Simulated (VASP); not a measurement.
# NbSi2 with PBE: from relaxation to properties

Wanted: the relaxed cell of NbSi2 and its properties. The steps: relaxing cell and atoms (PBE), single point with fields (PBE), band structure (PBE), total and projected DOS (PBE), volume scan with PBE, fit for PBE and bands along the symmetry lines (PBE), changed input. The start is a cell from a database of measured crystal structures.

Program: VASP 6.6.1. Level of theory: PBE; plane waves and PAW (Nb_sv, Si). Results are calculated unless marked as measured.

Report form: the programs' logs are mostly left out.

## (1) The structure

Before any relaxation, the start is as follows. It takes space group P6_222 (No. 180, hexagonal). The conventional cell has a = 4.797 Å, b = 4.797 Å, c = 6.592 Å, α = 90.00°, β = 90.00°, γ = 120.00°. Nearest to Nb lie 10 Si at 2.61 to 2.83 Å. Nearest to Si lie 5 Si at 2.57 to 2.83 Å and 5 Nb at 2.61 to 2.83 Å. Farther neighbours are not listed.

## (2) Relaxing cell and atoms (PBE)

Properties are meant for the cell that this level of theory prefers, so cell and atoms are relaxed first (ISIF = 3) until forces and stress are small; EDIFFG sets the threshold. PBE, the usual starting point, adds the gradient of the density.

File INCAR:

```
SYSTEM = NbSi2
PREC = Accurate
ENCUT = 400
EDIFF = 1E-06
NELM = 100
ISMEAR = 0
SIGMA = 0.05
LREAL = .FALSE.
ALGO = Normal
GGA = PE
NBANDS = 40
LASPH = .TRUE.
LORBIT = 11
LWAVE = .FALSE.
LCHARG = .FALSE.
KPAR = 8
IBRION = 2
NSW = 60
ISIF = 3
EDIFFG = -0.01
```

File POSCAR:

```
NbSi2
1.0
    4.7974000000      0.0000000000      0.0000000000
   -2.3987000000      4.1546702721      0.0000000000
    0.0000000000      0.0000000000      6.5923000000
Nb Si
3 6
Direct
    0.5000000000      0.0000000000      0.5000000000
    0.5000000000      0.5000000000      0.8333333333
    0.0000000000      0.5000000000      0.1666666667
    0.1592600000      0.3185200000      0.5000000000
    0.8407400000      0.1592600000      0.8333333333
    0.6814800000      0.8407400000      0.1666666667
    0.8407400000      0.6814800000      0.5000000000
    0.1592600000      0.8407400000      0.8333333333
    0.3185200000      0.1592600000      0.1666666667
```

File KPOINTS:

```
Automatic mesh
0
Gamma
5 5 3
0 0 0
```

Potentials, in the order of the species: Nb_sv and Si (PBE family, release 64).

Started as:

```
$ mpirun -np 8 vasp_std
```

It took 27 s on 8 MPI ranks of Intel Xeon 6975P-C (Granite Rapids), shared host; peak memory 2 GiB.

This run has no spin polarisation. Its electron count is odd, so without a moment it is a metal by construction. The k-mesh is coarse for a metal. The run keeps the 12 symmetry operations of its start, so it cannot find a distortion of lower symmetry.

The steps of the relaxation:

```csv
step,energy less that of the first step (eV),largest force (eV/Å),pressure (GPa),volume (Å³)
1,0.0000,0.0449,1.31,131.40
2,-0.0007,0.0353,-1.59,133.68
3,-0.0062,0.0411,-0.20,132.57
4,-0.0069,0.0243,0.05,132.42
5,-0.0069,0.0278,0.01,132.45
6,-0.0071,0.0084,0.00,132.45
```

| conventional cell, symmetrised | before | after | change |
| --- | --- | --- | --- |
| a (Å) | 4.797 | 4.819 | +0.5 % |
| b (Å) | 4.797 | 4.819 | +0.5 % |
| c (Å) | 6.592 | 6.586 | -0.1 % |
| volume (Å³/atom) | 14.60 | 14.72 | +0.8 % |

Final coordinates:

```xyz
9
Lattice="4.8191 0.0000 0.0000 -2.4095 4.1735 0.0000 0.0000 0.0000 6.5855" Properties=species:S:1:pos:R:3 pbc="T T T"
Nb    2.4095    0.0000    3.2928
Nb    1.2048    2.0867    5.4879
Nb   -1.2048    2.0867    1.0976
Si    0.0000    1.3252    3.2928
Si    3.6714    0.6626    5.4879
Si    1.2619    3.5109    1.0976
Si    2.4095    2.8483    3.2928
Si   -1.2619    3.5109    5.4879
Si    1.1476    0.6626    1.0976
```

Numbers from this step:

- electrons: 63
- bands: 40
- irreducible k-points: 10
- symmetry operations: 12
- free energy (TOTEN): -68.1776 eV
- energy at zero smearing: -68.1763 eV
- Fermi energy: 11.30 eV
- pressure: 0.002719 GPa
- metallic: yes
- SCF cycles over all ionic steps: 48

It ends with a largest force of 0.008 eV/Å and a pressure of 0.00 GPa. The volume lies +0.8 % from that of the database's start.

## (3) Single point with fields (PBE)

A single point on the relaxed cell gives a clean self-consistent state, with density, ELF and potential written out.

INCAR: that of step 2 with these lines changed.

```diff
@@ -14,7 +14,5 @@
 LWAVE = .FALSE.
-LCHARG = .FALSE.
-KPAR = 8
-IBRION = 2
-NSW = 60
-ISIF = 3
-EDIFFG = -0.01
+LCHARG = .TRUE.
+ISIF = 2
+LELF = .TRUE.
+LVHAR = .TRUE.
```

File POSCAR:

```
NbSi2
1.0
    4.8190904065      0.0000000000      0.0000000000
   -2.4095452033      4.1734547152      0.0000000000
    0.0000000000      0.0000000000      6.5855281306
Nb Si
3 6
Direct
    0.5000000000      0.0000000000      0.5000000000
    0.5000000000      0.5000000000      0.8333333333
    0.0000000000      0.5000000000      0.1666666667
    0.1587635004      0.3175270008      0.5000000000
    0.8412364996      0.1587635004      0.8333333333
    0.6824729992      0.8412364996      0.1666666667
    0.8412364996      0.6824729992      0.5000000000
    0.1587635004      0.8412364996      0.8333333333
    0.3175270008      0.1587635004      0.1666666667
```

KPOINTS is that of step 2.

Started as:

```
$ mpirun -np 8 vasp_std
```

Elapsed: 5.6 s, on 8 MPI ranks; peak memory 0.96 GiB; 32 s of CPU time.

This step gave:

* SCF cycles: 14
* free energy (TOTEN): -68.1797 eV
* energy at zero smearing: -68.1785 eV
* pressure: 0.001397 GPa

Valence electrons inside each PAW sphere by angular momentum. Sphere charges, by row:

```
atom  s (e)  p (e)  d (e)  tot (e)
 Nb1  2.152   6.03  2.581    10.76
 Nb2  2.152   6.03  2.581    10.76
 Nb3  2.152   6.03  2.581    10.76
 Si4  0.758  0.865      0    1.623
 Si5  0.758  0.865      0    1.623
 Si6  0.758  0.865      0    1.623
 Si7  0.758  0.865      0    1.623
 Si8  0.758  0.865      0    1.623
 Si9  0.758  0.865      0    1.623
```

ELF in the ab plane at fractional z = 0.167, with atoms of Nb and Si within 0.2 Å of it. It is the smooth field of the valence electrons, not physical close to the nuclei.

Ten even steps from '_' (0.10) to '@' (0.74), each cell a mean:
```
%%@@@@@@@@**++**##++==++%%%%
**######++++**%%++____==%%%%
--::::::::++%%%%--__--%%@@**
::----....**@@%%====%%@@**::
##%%##--..**@@%%##%%@@**::==
@@@@%%--..++########++::++%%
%%@@##::::==++++++==..--%%@@
%%%%==::==******++--..++@@%%
%%++::++%%%%##%%##--..**@@@@
--::**@@%%++##@@@@==..--**++
::**@@%%--..**@@%%--....::..
**%%%%--__..**%%**====++++++
%%%%##--..==##**++**%%@@@@%%
%%%%%%######**++**%%@@@@@@%%
```
Columns run along a (4.8 Å), rows up along b (4.8 Å). Atoms in or near the plane, at fractional coordinates: Nb at (0.00, 0.50), Si at (0.68, 0.84), Si at (0.32, 0.16).

Valence density in the ab plane at fractional z = 0.167, with atoms of Nb and Si within 0.2 Å of it. It is the smooth field of the valence electrons, not physical close to the nuclei.

Ten steps, logarithmic in the rise over the least value, from '0' (-0.1 e/Å³) to '9' (6.7 e/Å³), each cell a mean:
```
44444333443444
34443334311344
34433344313443
45543344334444
77753344444445
99753333433468
99743333333589
98643333334689
86444444334688
54444444434566
44443244433444
34430244333443
44432343334444
44444433344444
```
Columns run along a (4.8 Å), rows up along b (4.8 Å). Atoms in or near the plane, at fractional coordinates: Nb at (0.00, 0.50), Si at (0.68, 0.84), Si at (0.32, 0.16).

Electrostatic potential energy in the ab plane at fractional z = 0.167, with atoms of Nb and Si within 0.2 Å of it. With pseudopotentials it is smooth inside the atoms' cores, unlike the true potential.

Ten even steps from '0' (-90 eV) to '9' (0 eV), each cell a mean:
```
99989999731379
99999998300389
99999996101699
87899996325899
54579998789997
22479999999963
12589999999741
13799999999631
46999889999633
89986458999766
99851038999999
99720048999999
99510379999999
99645899987789
```
Columns run along a (4.8 Å; values clipped at the 3rd and 97th percentile), rows up along b (4.8 Å). Atoms in or near the plane, at fractional coordinates: Nb at (0.00, 0.50), Si at (0.68, 0.84), Si at (0.32, 0.16).

In this run the pressure is 0.00 GPa, small enough to go on.

## (4) Band structure (PBE)

Levels along the symmetry lines show where the bands peak and cross; KPOINTS_OPT computes them in the converged potential.

File INCAR:

```
SYSTEM = NbSi2
PREC = Accurate
ENCUT = 400
EDIFF = 1E-06
NELM = 100
ISMEAR = 0
SIGMA = 0.05
LREAL = .FALSE.
ALGO = Normal
GGA = PE
NBANDS = 53
LASPH = .TRUE.
LORBIT = 11
LWAVE = .FALSE.
LCHARG = .FALSE.
KPAR = 8
```

POSCAR is that of step 3.

KPOINTS is that of step 3.

File KPOINTS_OPT:

```
Line mode
12
Line-mode
Reciprocal
  0.00000000   0.00000000   0.00000000 GAMMA
  0.50000000   0.00000000   0.00000000 M

  0.50000000   0.00000000   0.00000000 M
  0.33333333   0.33333333   0.00000000 K

  0.33333333   0.33333333   0.00000000 K
  0.00000000   0.00000000   0.00000000 GAMMA

  0.00000000   0.00000000   0.00000000 GAMMA
  0.00000000   0.00000000   0.50000000 A

  0.00000000   0.00000000   0.50000000 A
  0.50000000   0.00000000   0.50000000 L

  0.50000000   0.00000000   0.50000000 L
  0.33333333   0.33333333   0.50000000 H

  0.33333333   0.33333333   0.50000000 H
  0.00000000   0.00000000   0.50000000 A

  0.50000000   0.00000000   0.50000000 L
  0.50000000   0.00000000   0.00000000 M

  0.33333333   0.33333333   0.00000000 K
  0.33333333   0.33333333   0.50000000 H
```

Started as:

```
$ mpirun -np 8 vasp_std
```

Elapsed: 41 s, on 8 MPI ranks; peak memory 2.1 GiB; 4.3 min of CPU time.

Spin-orbit coupling is off here; it would split degenerate levels.

This step gave:

```yaml
bands: 53
pressure: 0.01272 GPa
```

The electronic bands at the labelled points (eV, zero at the Fermi level; # counts the bands kept):

```csv
point,#15,#16,#17,#18,#19,#20,#21,#22
Γ,-2.14,-1.90,-1.90,-1.02,0.82,3.16,3.25,3.30
0.45 of the way,-1.68,-1.67,-1.33,-1.25,0.47,1.88,2.10,2.57
M,-1.00,-0.66,-0.08,0.02,0.79,1.22,1.52,2.01
0.45 of the way,-1.20,-0.96,0.03,0.18,0.66,1.46,1.82,2.05
K,-1.52,-1.52,0.37,0.37,0.45,2.07,2.07,2.14
0.55 of the way,-1.61,-1.40,-1.23,-1.02,0.36,1.50,2.41,2.44
Γ,-2.14,-1.90,-1.90,-1.02,0.82,3.16,3.25,3.30
0.45 of the way,-1.80,-1.71,-1.11,-0.96,1.22,2.84,3.14,3.32
A,-1.56,-1.37,-1.37,1.01,1.01,2.73,2.73,3.21
0.45 of the way,-1.80,-1.62,-1.59,0.49,0.85,1.59,1.87,2.20
L,-1.78,-1.63,-0.59,-0.27,1.42,1.80,2.29,2.39
0.45 of the way,-1.37,-0.65,-0.43,-0.31,1.23,1.84,2.14,2.32
H,-0.72,-0.72,-0.13,-0.13,0.83,2.01,2.14,2.14
0.45 of the way,-1.73,-1.44,-1.38,0.21,1.16,1.50,1.64,1.96
A,-1.56,-1.37,-1.37,1.01,1.01,2.73,2.73,3.21
jump to L,-1.78,-1.63,-0.59,-0.27,1.42,1.80,2.29,2.39
0.45 of the way,-1.11,-0.98,-0.68,-0.17,1.16,1.61,1.84,2.05
M,-1.00,-0.66,-0.08,0.02,0.79,1.22,1.52,2.01
jump to K,-1.52,-1.52,0.37,0.37,0.45,2.07,2.07,2.14
0.45 of the way,-1.21,-1.18,0.16,0.25,0.66,1.76,2.11,2.44
H,-0.72,-0.72,-0.13,-0.13,0.83,2.01,2.14,2.14
```

Of the projections kept (Nb, Si), the largest for each band there; the rest of the weight can lie on other orbitals:

```csv
point,#15,#16,#17,#18,#19,#20,#21,#22
Γ,Nb 0.58,Nb 0.85,Nb 0.85,Nb 0.58,Nb 1.00,Nb 0.81,Nb 0.51,Nb 0.80
M,Nb 0.85,Nb 0.89,Nb 0.95,Nb 0.71,Nb 0.95,Nb 0.56,Nb 0.52,Si 0.57
K,Nb 0.71,Nb 0.71,Nb 0.90,Nb 0.90,Nb 0.94,Nb 0.67,Nb 0.67,Nb 0.94
Γ,Nb 0.58,Nb 0.85,Nb 0.85,Nb 0.58,Nb 1.00,Nb 0.81,Nb 0.51,Nb 0.80
A,Si 0.67,Nb 0.51,Nb 0.51,Nb 0.91,Nb 0.91,Si 0.77,Si 0.77,Nb 0.90
L,Nb 0.73,Si 0.56,Nb 0.83,Nb 0.78,Nb 0.90,Nb 0.86,Nb 0.78,Nb 0.71
```

There is no gap at this level.

## (5) Total and projected DOS (PBE)

Here the states are counted by energy and projected on the atoms. The mesh is finer than in the run before.

INCAR: that of step 4 with these lines changed.

```diff
@@ -5,3 +5,3 @@
 NELM = 100
-ISMEAR = 0
+ISMEAR = -5
 SIGMA = 0.05
@@ -16 +16,2 @@
 KPAR = 8
+NEDOS = 2001
```

POSCAR is that of step 4.

File KPOINTS:

```
Automatic mesh
0
Gamma
7 7 5
0 0 0
```

Started as:

```
$ mpirun -np 8 vasp_std
```

The job ended after 11 s (8 MPI ranks; peak memory 2.1 GiB; 69 s of CPU time).

With tetrahedra the forces and stress of a metal are not exact derivatives of the energy.

Numbers from this step:

| Property | Result |
| --- | --- |
| SCF cycles | 13 |
| irreducible k-points | 24 |
| free energy (TOTEN) | -68.2273 eV |
| Fermi energy | 11.28 eV |
| pressure | -0.06712 GPa |
| DOS at the Fermi level | 3.633 states/eV/cell |

The density of states has structure finer than the step of the table below, so its rows give means over 0.5 eV, whole bins alone (the curve runs from -12.0 to 2.84 eV). Peaks (eV: height): total -2.53: 8.34, -2.32: 12.7, -2.11: 13.7, 2.70: 10.5; Nb d -2.32: 3.70, -1.90: 4.62, 2.14: 3.71, 2.70: 4.61; Si p -5.17: 1.70, -4.75: 1.62, -2.32: 2.13, -2.11: 2.21; Si s -9.84: 0.892, -8.45: 1.20, -7.19: 1.20, -6.50: 1.05; Nb p -2.53: 0.172, -2.32: 0.258, -1.83: 0.313, -1.41: 0.133.

States under -12.0 eV and over 2.8 eV are left out. Density of states against energy, zero at the Fermi level; means over each step; values in states/eV/cell:

| energy (eV) | total | Nb d | Si p | Si s | Nb p | Nb s |
| --- | --- | --- | --- | --- | --- | --- |
| -11.5 | 1.05 | 0.00530 | 0.0242 | 0.369 | 0.0154 | 0.0325 |
| -11.0 | 1.82 | 0.0160 | 0.0565 | 0.638 | 0.0362 | 0.0384 |
| -10.5 | 1.22 | 0.0164 | 0.0486 | 0.417 | 0.0255 | 0.0213 |
| -10.0 | 1.78 | 0.0388 | 0.0844 | 0.593 | 0.0369 | 0.0270 |
| -9.5 | 2.06 | 0.0621 | 0.101 | 0.679 | 0.0433 | 0.0239 |
| -9.0 | 1.92 | 0.0856 | 0.117 | 0.609 | 0.0330 | 0.0176 |
| -8.5 | 2.89 | 0.158 | 0.203 | 0.863 | 0.0377 | 0.0436 |
| -8.0 | 1.57 | 0.107 | 0.112 | 0.469 | 0.0184 | 0.0176 |
| -7.5 | 2.38 | 0.157 | 0.174 | 0.712 | 0.0321 | 0.0340 |
| -7.0 | 1.87 | 0.137 | 0.134 | 0.562 | 0.0250 | 0.0268 |
| -6.5 | 3.04 | 0.232 | 0.223 | 0.869 | 0.0519 | 0.0572 |
| -6.0 | 1.17 | 0.111 | 0.134 | 0.247 | 0.0164 | 0.0234 |
| -5.5 | 2.24 | 0.240 | 0.442 | 0.147 | 0.0260 | 0.0685 |
| -5.0 | 3.88 | 0.440 | 0.813 | 0.194 | 0.0587 | 0.0920 |
| -4.5 | 3.17 | 0.400 | 0.638 | 0.180 | 0.0539 | 0.0848 |
| -4.0 | 3.87 | 0.577 | 0.756 | 0.193 | 0.0700 | 0.0993 |
| -3.5 | 3.48 | 0.636 | 0.631 | 0.180 | 0.0592 | 0.0886 |
| -3.0 | 4.66 | 0.958 | 0.824 | 0.251 | 0.0938 | 0.0635 |
| -2.5 | 7.65 | 2.10 | 1.29 | 0.181 | 0.160 | 0.0504 |
| -2.0 | 11.3 | 3.54 | 1.80 | 0.122 | 0.248 | 0.0293 |
| -1.5 | 6.55 | 2.25 | 0.924 | 0.0931 | 0.126 | 0.0115 |
| -1.0 | 3.66 | 1.52 | 0.426 | 0.0600 | 0.0342 | 0.00399 |
| -0.5 | 2.00 | 0.945 | 0.196 | 0.0348 | 0.0109 | 0.00138 |
| 0.0 | 3.17 | 1.60 | 0.281 | 0.0441 | 0.0202 | 0.00364 |
| 0.5 | 2.34 | 1.28 | 0.141 | 0.0460 | 0.0117 | 0.00311 |
| 1.0 | 2.09 | 1.17 | 0.113 | 0.0693 | 0.0127 | 0.00345 |
| 1.5 | 3.24 | 1.22 | 0.423 | 0.323 | 0.0233 | 0.0291 |
| 2.0 | 6.37 | 2.73 | 0.775 | 0.407 | 0.0320 | 0.0363 |
| 2.5 | 6.29 | 2.81 | 0.637 | 0.390 | 0.0380 | 0.0545 |

The finer mesh and the other smearing move the Fermi level by -0.01 eV from the 5×5×3 run, a small shift, which tests the Fermi level alone. Of the states within 0.3 eV of the Fermi level, the largest shares in the PAW spheres are Nb d 50 % and Si p 9 %. The rest lies in smaller channels or between the spheres.

## (6) Volume scan with PBE, volume scale 0.94

An equation of state needs energies on both sides of the minimum, all on one mesh and cutoff.

File INCAR:

```
SYSTEM = NbSi2
PREC = Accurate
ENCUT = 400
EDIFF = 1E-06
NELM = 100
ISMEAR = 0
SIGMA = 0.05
LREAL = .FALSE.
ALGO = Normal
GGA = PE
NBANDS = 40
LASPH = .TRUE.
LORBIT = 11
LWAVE = .FALSE.
LCHARG = .FALSE.
KPAR = 8
ISIF = 2
```

POSCAR: that of step 5 with these lines changed.

```diff
@@ -2,5 +2,5 @@
 1.0
-    4.8190904065      0.0000000000      0.0000000000
-   -2.4095452033      4.1734547152      0.0000000000
-    0.0000000000      0.0000000000      6.5855281306
+    4.7207140189      0.0000000000      0.0000000000
+   -2.3603570095      4.0882582644      0.0000000000
+    0.0000000000      0.0000000000      6.4510918753
 Nb Si
```

File KPOINTS:

```
Automatic mesh
0
Gamma
5 5 3
0 0 0
```

Started as:

```
$ mpirun -np 8 vasp_std
```

Elapsed: 6.8 s, on 8 MPI ranks; peak memory 1.7 GiB; 40 s of CPU time.

The scan keeps the cell's shape and the fractional positions fixed.

Numbers from this step:

```
SCF cycles              : 14
bands                   : 40
irreducible k-points    : 10
free energy (TOTEN)     : -67.8680 eV
energy at zero smearing : -67.8667 eV
Fermi energy            : 12.14 eV
pressure                : 12.50 GPa
```

The pressure here is 12.50 GPa.

## (7) Volume scan with PBE, volume scale 0.96

INCAR is that of step 6.

POSCAR: that of step 6 with these lines changed.

```diff
@@ -2,5 +2,5 @@
 1.0
-    4.7207140189      0.0000000000      0.0000000000
-   -2.3603570095      4.0882582644      0.0000000000
-    0.0000000000      0.0000000000      6.4510918753
+    4.7539595791      0.0000000000      0.0000000000
+   -2.3769797896      4.1170497641      0.0000000000
+    0.0000000000      0.0000000000      6.4965235966
 Nb Si
```

KPOINTS is that of step 6.

Started as:

```
$ mpirun -np 8 vasp_std
```

It took 7 s on 8 MPI ranks; peak memory 1.7 GiB; 41 s of CPU time.

This step gave:

```
free energy (TOTEN)     : -68.0420 eV
energy at zero smearing : -68.0408 eV
Fermi energy            : 11.85 eV
pressure                : 7.880 GPa
```

The pressure falls from 12.50 to 7.88 GPa.

The run ends at a pressure of 7.88 GPa, with forces up to 0.0031 eV/Å.

## (8) Volume scan with PBE, volume scale 0.98

INCAR is that of step 7.

POSCAR: that of step 7 with these lines changed.

```diff
@@ -2,5 +2,5 @@
 1.0
-    4.7539595791      0.0000000000      0.0000000000
-   -2.3769797896      4.1170497641      0.0000000000
-    0.0000000000      0.0000000000      6.4965235966
+    4.7867465433      0.0000000000      0.0000000000
+   -2.3933732717      4.1454441080      0.0000000000
+    0.0000000000      0.0000000000      6.5413286235
 Nb Si
```

KPOINTS is that of step 7.

Started as:

```
$ mpirun -np 8 vasp_std
```

Run time: 7.6 s. Hardware: 8 MPI ranks; peak memory 1.8 GiB; 45 s of CPU time.

The pressure falls from 7.88 to 3.73 GPa.

The run ends at a pressure of 3.73 GPa, with forces up to 0.0063 eV/Å.

## (9) Volume scan with PBE, volume scale 1

INCAR is that of step 8.

POSCAR: that of step 8 with these lines changed.

```diff
@@ -2,5 +2,5 @@
 1.0
-    4.7867465433      0.0000000000      0.0000000000
-   -2.3933732717      4.1454441080      0.0000000000
-    0.0000000000      0.0000000000      6.5413286235
+    4.8190904065      0.0000000000      0.0000000000
+   -2.4095452033      4.1734547152      0.0000000000
+    0.0000000000      0.0000000000      6.5855281306
 Nb Si
```

KPOINTS is that of step 8.

Started as:

```
$ mpirun -np 8 vasp_std
```

The job ended after 7.4 s (8 MPI ranks; peak memory 1.8 GiB; 44 s of CPU time).

The pressure falls from 3.73 to 0.00 GPa.

The run ends at a pressure of 0.00 GPa, with forces up to 0.0084 eV/Å.

## (10) Volume scan with PBE, volume scale 1.02

INCAR is that of step 9.

POSCAR: that of step 9 with these lines changed.

```diff
@@ -2,5 +2,5 @@
 1.0
-    4.8190904065      0.0000000000      0.0000000000
-   -2.4095452033      4.1734547152      0.0000000000
-    0.0000000000      0.0000000000      6.5855281306
+    4.8510058426      0.0000000000      0.0000000000
+   -2.4255029214      4.2010942936      0.0000000000
+    0.0000000000      0.0000000000      6.6291421707
 Nb Si
```

KPOINTS is that of step 9.

Started as:

```
$ mpirun -np 8 vasp_std
```

It took 7.4 s on 8 MPI ranks; peak memory 1.8 GiB.

The pressure falls from 0.00 to -3.35 GPa.

The run ends at a pressure of -3.35 GPa, with forces up to 0.0097 eV/Å.

## (11) Volume scan with PBE, volume scale 1.04

INCAR is that of step 10.

POSCAR: that of step 10 with these lines changed.

```diff
@@ -2,5 +2,5 @@
 1.0
-    4.8510058426      0.0000000000      0.0000000000
-   -2.4255029214      4.2010942936      0.0000000000
-    0.0000000000      0.0000000000      6.6291421707
+    4.8825067632      0.0000000000      0.0000000000
+   -2.4412533817      4.2283748911      0.0000000000
+    0.0000000000      0.0000000000      6.6721897546
 Nb Si
```

KPOINTS is that of step 10.

Started as:

```
$ mpirun -np 8 vasp_std
```

Wall time 7.8 s (8 MPI ranks); peak memory 1.8 GiB; 46 s of CPU time.

The pressure falls from -3.35 to -6.36 GPa.

The run ends at a pressure of -6.36 GPa, with forces up to 0.010 eV/Å.

## (12) Volume scan with PBE, volume scale 1.06

A prediction first. A parabola through the 6 pressures of evenly scaled cells so far, P = -0.01 -177.4 t +397 t² GPa with t = ln(V/V₁) and V₁ the volume at scale 1, gives -8.99 GPa at t = +0.0583.

INCAR is that of step 11.

POSCAR: that of step 11 with these lines changed.

```diff
@@ -2,5 +2,5 @@
 1.0
-    4.8825067632      0.0000000000      0.0000000000
-   -2.4412533817      4.2283748911      0.0000000000
-    0.0000000000      0.0000000000      6.6721897546
+    4.9136063709      0.0000000000      0.0000000000
+   -2.4568031855      4.2553079414      0.0000000000
+    0.0000000000      0.0000000000      6.7146889244
 Nb Si
```

KPOINTS is that of step 11.

Started as:

```
$ mpirun -np 8 vasp_std
```

The job ended after 7.2 s (8 MPI ranks; peak memory 1.8 GiB).

The pressure falls from -6.36 to -9.07 GPa. The parabola predicted -8.99 GPa, +0.08 GPa off.

## (13) Comparing the runs

Times are for 8 MPI ranks of Intel Xeon 6975P-C (Granite Rapids), shared host. The series side by side:

```csv
no.,volume scale,energy above the lowest point (meV/atom),pressure (GPa),time,memory (GiB)
1,0.94,34.64,12.50,6.8 s,1.7
2,0.96,15.3,7.880,7 s,1.7
3,0.98,4.05,3.734,7.6 s,1.8
4,1,0,0.001397,7.4 s,1.8
5,1.02,2.49,-3.350,7.4 s,1.8
6,1.04,10.84,-6.362,7.8 s,1.8
7,1.06,24.49,-9.071,7.2 s,1.8
```

(Continued in part 2 of 2.)

[Lines on the potential files, build, host, timing and source positions are cut from VASP's logs without a mark.]

[Logs are printed without paths, hosts, clocks, repeated set-up lines and the standing remarks that a program may print on its own settings, such as how far it seeks lower states.]

[Hosts, paths, dates, database ids (printed as entryN), source tags and the programs' standing remarks are cut or masked in the printed files.]

[A measured line is paired with the nearest computed mode of its activity, which favours agreement.]

[In band tables of VASP the shares of atoms and orbitals are scaled to a sum of 1 inside the atoms' spheres.]
